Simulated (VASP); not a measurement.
# Fe in VASP: a series of runs

Runs on Fe. Level: PBE. Tasks: single point.

All numbers are computed with VASP 6.6.1; they aren't measurements. Logs are shortened: lines on timing, memory, paths and dates and some standing lists are left out, and cuts for length are marked.

### Step 1. The slab as given

The cell holds a slab with vacuum, 1 atom: a = 2.520 Å, b = 2.520 Å, c = 14.000 Å, α = 90.00°, β = 90.00°, γ = 120.00°.

The cell was built by a generator and needn't be a form met in nature.

### Step 2. Single point, PBE, collinear spin, typed start

File INCAR:

```
PREC = Accurate ; ENCUT = 520
EDIFF = 1E-6 ; ISMEAR = -1
SIGMA = 0.05 ; LREAL = False
LASPH = True ; NELM = 150
ALGO = Normal ; ISIF = 2
LWAVE = False ; LCHARG = False
ISPIN = 2 ; MAGMOM = 2.881
LORBIT = 11 ; NUPDOWN = 2.881
LMAXMIX = 4 ; GGA = PE
NBANDS = 14
```

File KPOINTS:

```
regular mesh
0
Gamma
  12 12 1
```

File POSCAR:

```
Fe
1.0
    2.5200000000      0.0000000000      0.0000000000
   -1.2600000000      2.1823840000      0.0000000000
    0.0000000000      0.0000000000     14.0000000000
Fe
1
Direct
    0.0000000000      0.0000000000      0.5000000000
```

Potentials or basis: VASP PAW PBE potentials, release 64 (Fe).

Run with:

```sh
$ cat potpaw_PBE.64/Fe/POTCAR > POTCAR
$ mpirun -np 1 vasp_std > vasp.out
```

OUTCAR:

```text
PREC = Accurate
   ENCUT = 520
   EDIFF = 1E-6
   ISMEAR = -1
   LREAL = False
   LASPH = True
   NELM = 150
   ISIF = 2
   ISPIN = 2
   LORBIT = 11
   NUPDOWN = 2.881
   GGA = PE

 ion  position               nearest neighbor table
   1  0.000  0.000  0.500-

  LATTYP: Found a hexagonal cell.
 ALAT       =     2.5200000000
 C/A-ratio  =     5.5555555556

  Lattice vectors:

 A1 = (   2.5200000000,   0.0000000000,   0.0000000000)
 A2 = (  -1.2600000000,   2.1823840000,   0.0000000000)
 A3 = (   0.0000000000,   0.0000000000,  14.0000000000)

Analysis of symmetry for initial positions (statically):
=====================================================================
 Subroutine PRICEL returns:
 Original cell was already a primitive cell.

 Routine SETGRP: Setting up the symmetry group for a
 hexagonal supercell.

 Subroutine GETGRP returns: Found 24 space group operations
 (whereof 24 operations were pure point group operations)
 out of a pool of 24 trial point group operations.

The static configuration has the point symmetry D_6h.

Analysis of symmetry for dynamics (positions and initial velocities):
=====================================================================
 Subroutine PRICEL returns:
 Original cell was already a primitive cell.

 Routine SETGRP: Setting up the symmetry group for a
 hexagonal supercell.

 Subroutine GETGRP returns: Found 24 space group operations
 (whereof 24 operations were pure point group operations)
 out of a pool of 24 trial point group operations.

The dynamic configuration has the point symmetry D_6h.

Analysis of structural, dynamic, and magnetic symmetry:
=====================================================================
 Subroutine PRICEL returns:
 Original cell was already a primitive cell.

 Routine SETGRP: Setting up the symmetry group for a
 hexagonal supercell.

 Subroutine GETGRP returns: Found 24 space group operations
 (whereof 24 operations were pure point group operations)
 out of a pool of 24 trial point group operations.

The overall configuration has the point symmetry D_6h.

 Subroutine INISYM returns: Found 24 space group operations
 (whereof 24 operations are pure point group operations),
 and found     1 'primitive' translations

----------------------------------------------------------------------------------------

                                     Primitive cell

  volume of cell :      76.9945

  direct lattice vectors                    reciprocal lattice vectors
     2.520000000  0.000000000  0.000000000     0.396825397  0.229107252  0.000000000
    -1.260000000  2.182384000  0.000000000     0.000000000  0.458214503  0.000000000
     0.000000000  0.000000000 14.000000000     0.000000000  0.000000000  0.071428571

  length of vectors
     2.520000000  2.519999985 14.000000000     0.458214500  0.458214503  0.071428571

  position of ions in fractional coordinates (direct lattice)
     0.000000000  0.000000000  0.500000000

  ion indices of the primitive-cell ions
   primitive index   ion index
                 1           1

----------------------------------------------------------------------------------------

 KPOINTS: regular mesh

Automatic generation of k-mesh.
 Grid dimensions read from file:
 generate k-points for:   12   12    1

 Generating k-lattice:

  Cartesian coordinates                     Fractional coordinates (reciprocal lattice)
     0.033068783  0.019092271  0.000000000     0.083333333 -0.000000000  0.000000000
     0.000000000  0.038184542  0.000000000     0.000000000  0.083333333  0.000000000
     0.000000000  0.000000000  0.071428571     0.000000000  0.000000000  1.000000000

  Length of vectors
     0.038184542  0.038184542  0.071428571

  Shift w.r.t. Gamma in fractional coordinates (k-lattice)
     0.000000000  0.000000000  0.000000000

 Subroutine IBZKPT returns following result:
 ===========================================

 Found     19 irreducible k-points:

 Following reciprocal coordinates:
            Coordinates               Weight
  0.000000  0.000000  0.000000      1.000000
  0.083333  0.000000  0.000000      6.000000
  0.166667  0.000000  0.000000      6.000000
  0.250000  0.000000  0.000000      6.000000
  0.333333  0.000000  0.000000      6.000000
  0.416667  0.000000  0.000000      6.000000
[... 11 lines left out ...]
  0.333333  0.250000  0.000000     12.000000
  0.333333  0.333333  0.000000      2.000000
   k-points           NKPTS =     19   k-points in BZ     NKDIM =     19   number of bands    NBANDS=     14
   number of dos      NEDOS =    301   number of ions     NIONS =      1
   total plane-waves  NPLWV =  43200
   dimension x,y,z NGX =    20 NGY =   20 NGZ =  108
   dimension x,y,z NGXF=    40 NGYF=   40 NGZF=  216
   ions per type =               1
   NGX,Y,Z   is equivalent  to a cutoff of  13.19, 13.19, 12.82 a.u.
   NGXF,Y,Z  is equivalent  to a cutoff of  26.39, 26.39, 25.65 a.u.
 SYSTEM =  unknown system
   PREC   = accura    normal or accurate (medium, high low for compatibility)
   ISTART =      0    job   : 0-new  1-cont  2-samecut
   ICHARG =      2    charge: 1-file 2-atom 10-const
   ISPIN  =      2    spin polarized calculation?
   LNONCOLLINEAR =      F non collinear calculations
   LSORBIT =      F    spin-orbit coupling
   LASPH  =      T    aspherical Exc in radial PAW
   ENCUT  =  520.0 eV  38.22 Ry    6.18 a.u.   4.69  4.69 26.03*2*pi/ulx,y,z
   NELM   =    150;   NELMIN=  2; NELMDL= -5     # of ELM steps
   EDIFF  = 0.1E-05   stopping-criterion for ELM
   LREAL  =      F    real-space projection
   EDIFFG = 0.1E-04   stopping-criterion for IOM
   NSW    =      0    number of steps for IOM
   IBRION =     -1    ionic relax: 0-MD 1-quasi-New 2-CG
   NFREE  =      0    steps in history (QN), initial steepest desc. (CG)
   ISIF   =      2    stress and relaxation
   ISYM   =      2    0-nonsym 1-usesym 2-fastsym
   POTIM  = 0.5000    time-step for ionic-motion
   TEBEG  =    0.0;   TEEND  =   0.0 temperature during run
   PSTRESS=    0.0 pullay stress
   NELECT =       8.0000    total number of electrons
   NUPDOWN=       2.8810    fix difference up-down
   EMIN   =  10.00;   EMAX   =-10.00  energy-range for DOS
   EFERMI =   0.00;   METHOD = LEGACY
   ISMEAR =    -1;   SIGMA  =   0.05  broadening in eV -4-tet -1-fermi 0-gaus
   EFERMI_NEDOS =   21; number of points for ismear=-14 and -15
   IALGO  =     38    algorithm
   IMIX   =      4    mixing-type and parameters
     AMIX     =   0.40;   BMIX     =  1.00
     AMIX_MAG =   1.60;   BMIX_MAG =  1.00
  volume/ion in A,a.u.               =      76.99       519.58
  Fermi-wavevector in a.u.,A,eV,Ry     =   0.769635  1.454400  8.059252  0.592338
  Thomas-Fermi vector in A             =   1.870666
   LORBIT       =     11    0 simple, 1 ext, 2 COOP (PROOUT), +10 PAW based schemes
   GGA     = PE    functional components
   LHFCALC =     F    Hartree Fock is set to
   AEXX    =    0.0000 exact exchange contribution
   IVDW    =     0    specifies the selected vdW correction
   LEPSILON=     F    determine dielectric tensor
   LRPA    =     F    only Hartree local field effects (RPA)
 spin polarized calculation
  energy-cutoff  :      520.00
  volume of cell :       76.99
 maximum number of plane-waves:      2093
 NGX is ok and might be reduce to    20
   NGX =  9   NGY =  9   NGZ = 53

 number of electron       8.0000001 magnetization       2.8810000

 Free energy of the ion-electron system (eV)
  ---------------------------------------------------
  ext. energy  EPLUGINS =         0.00000000
  ---------------------------------------------------
  free energy    TOTEN  =        -6.67062560 eV

  energy without entropy =       -6.65877983  energy(sigma->0) =       -6.66470271

 E-fermi :  -2.8939     XC(G=0):  -3.3391

 val. band max:       -2.8298536685   @ k =   0.0000   0.0000   0.0000
 cond. band min:      -2.8906203391   @ k =   0.0833   0.0833   0.0000
 fundamental gap:     -0.0607666707
 Fermi energy:        -2.4860798331

 spin component 1

 k-point     1 :       0.0000    0.0000    0.0000
  band No.  band energies     occupation
      1      -8.7858      1.00000
      2      -5.8442      1.00000
      3      -5.0888      1.00000
      4      -5.0888      1.00000
      5      -4.0922      1.00000
      6      -4.0922      1.00000
      7      -2.8299      0.99897
      8       1.1825      0.00000
      9       2.2041      0.00000
     10       2.7473      0.00000
     11       5.6255      0.00000
     12       6.3371      0.00000
     13      10.8073      0.00000
     14      11.5584      0.00000
[... 290 lines left out ...]
 k-point    19 :       0.3333    0.3333    0.0000
  band No.  band energies     occupation
      1      -5.4507      1.00000
      2      -5.4507      1.00000
      3      -5.4159      1.00000
      4      -5.4159      1.00000
      5      -4.8806      1.00000
      6       3.8405      0.00000
      7       3.8405      0.00000
      8       5.3973      0.00000
      9       7.3343      0.00000
     10       9.2592      0.00000
     11       9.2592      0.00000
     12      11.4373      0.00000
     13      11.4374      0.00000
     14      11.8252      0.00000
 Fermi energy:        -2.8938508594

 spin component 2

 k-point     1 :       0.0000    0.0000    0.0000
  band No.  band energies     occupation
      1      -8.1360      1.00000
      2      -3.1756      0.99644
      3      -2.5914      0.00236
      4      -2.5914      0.00236
      5      -2.4955      0.00035
      6      -1.2320      0.00000
      7      -1.2320      0.00000
      8       1.2590      0.00000
      9       2.1659      0.00000
     10       2.9165      0.00000
     11       5.6570      0.00000
     12       6.5332      0.00000
     13      10.8301      0.00000
     14      11.7625      0.00000
[... 290 lines left out ...]
 k-point    19 :       0.3333    0.3333    0.0000
  band No.  band energies     occupation
      1      -3.4560      0.99999
      2      -3.4560      0.99999
      3      -3.0044      0.90116
      4      -3.0044      0.90116
      5      -1.4577      0.00000
      6       4.8643      0.00000
      7       4.8643      0.00000
      8       6.6368      0.00000
      9       8.3778      0.00000
     10       9.4912      0.00000
     11       9.4912      0.00000
     12      11.4221      0.00000
     13      11.4221      0.00000
     14      11.8473      0.00000

------------------------ aborting loop because EDIFF is reached ----------------------------------------

  FORCE on cell =-STRESS in cart. coord.  units (eV):
  Direction    XX          YY          ZZ          XY          YZ          ZX
  --------------------------------------------------------------------------------------
  -------------------------------------------------------------------------------------
  Total       -1.3024649     -1.3024648      0.0000498      0.0000000     -0.0000000      0.0000000
  in kB      -27.1029680    -27.1029676      0.0010364      0.0000000     -0.0000000      0.0000000
  external PRESSURE =     -18.0682997 kB  Pullay stress =       0.0000000 kB

 VOLUME and BASIS-vectors are now :
 -----------------------------------------------------------------------------
  energy-cutoff  :      520.00
  volume of cell :       76.99
      direct lattice vectors                 reciprocal lattice vectors
     2.520000000  0.000000000  0.000000000     0.396825397  0.229107252  0.000000000
    -1.260000000  2.182384000  0.000000000     0.000000000  0.458214503  0.000000000
     0.000000000  0.000000000 14.000000000     0.000000000  0.000000000  0.071428571

 POSITION                                       TOTAL-FORCE (eV/Angst)
 -----------------------------------------------------------------------------------
      0.00000      0.00000      7.00000         0.000000      0.000000      0.000000
 -----------------------------------------------------------------------------------
    total drift:                               -0.000000      0.000000      0.000000

  FREE ENERGIE OF THE ION-ELECTRON SYSTEM (eV)
  ---------------------------------------------------
  free  energy   TOTEN  =        -6.6706256008 eV

  energy  without entropy=       -6.6587798284  energy(sigma->0) =       -6.66470271

 total charge

# of ion       s       p       d       tot
------------------------------------------
    1        0.478   0.296   6.149   6.923

 magnetization (x)

# of ion       s       p       d       tot
------------------------------------------
    1        0.016  -0.000   2.800   2.816
```

Wall time 34 s (1 thread of Intel Xeon 6975P-C (Granite Rapids), shared host); peak memory 0.22 GiB.

Results:

```
Free energy                                           : -6.6706 eV
Net moment                                            : 2.88 μB per cell
Site moments                                          : Fe +2.82 μB
Valence electrons inside the program's atomic spheres : Fe 6.92
```

Caveat: the total moment is fixed, so each spin has its own Fermi level.

### Step 3. Single point, PBE, collinear spin, typed start

File INCAR:

```
ALGO = Normal
EDIFF = 1E-6
ENCUT = 520
GGA = PE
ISIF = 2
ISMEAR = -1
ISPIN = 2
LASPH = True
LCHARG = True
LELF = True
LMAXMIX = 4
LORBIT = 11
LREAL = False
LVHAR = True
LWAVE = False
MAGMOM = 3.704
NBANDS = 14
NELM = 150
NUPDOWN = 3.704
PREC = Accurate
SIGMA = 0.05
```

File KPOINTS:

```
k-points
0
Gamma
  12 12 1
```

POSCAR is that of step 2.

Potentials or basis: VASP PAW PBE potentials, release 64 (Fe).

Run with:

```sh
$ cat potpaw_PBE.64/Fe/POTCAR > POTCAR
$ mpirun -np 1 vasp_std > vasp.out
```

Wall time 33 s (1 thread of Intel Xeon 6975P-C (Granite Rapids), shared host); peak memory 0.23 GiB.

The run converged. Its results:

```
Free energy                                           : -6.2481 eV
Net moment                                            : 3.70 μB per cell
Site moments                                          : Fe +3.36 μB
Valence electrons inside the program's atomic spheres : Fe 6.88
```

Caveat: the total moment is fixed, so each spin has its own Fermi level.
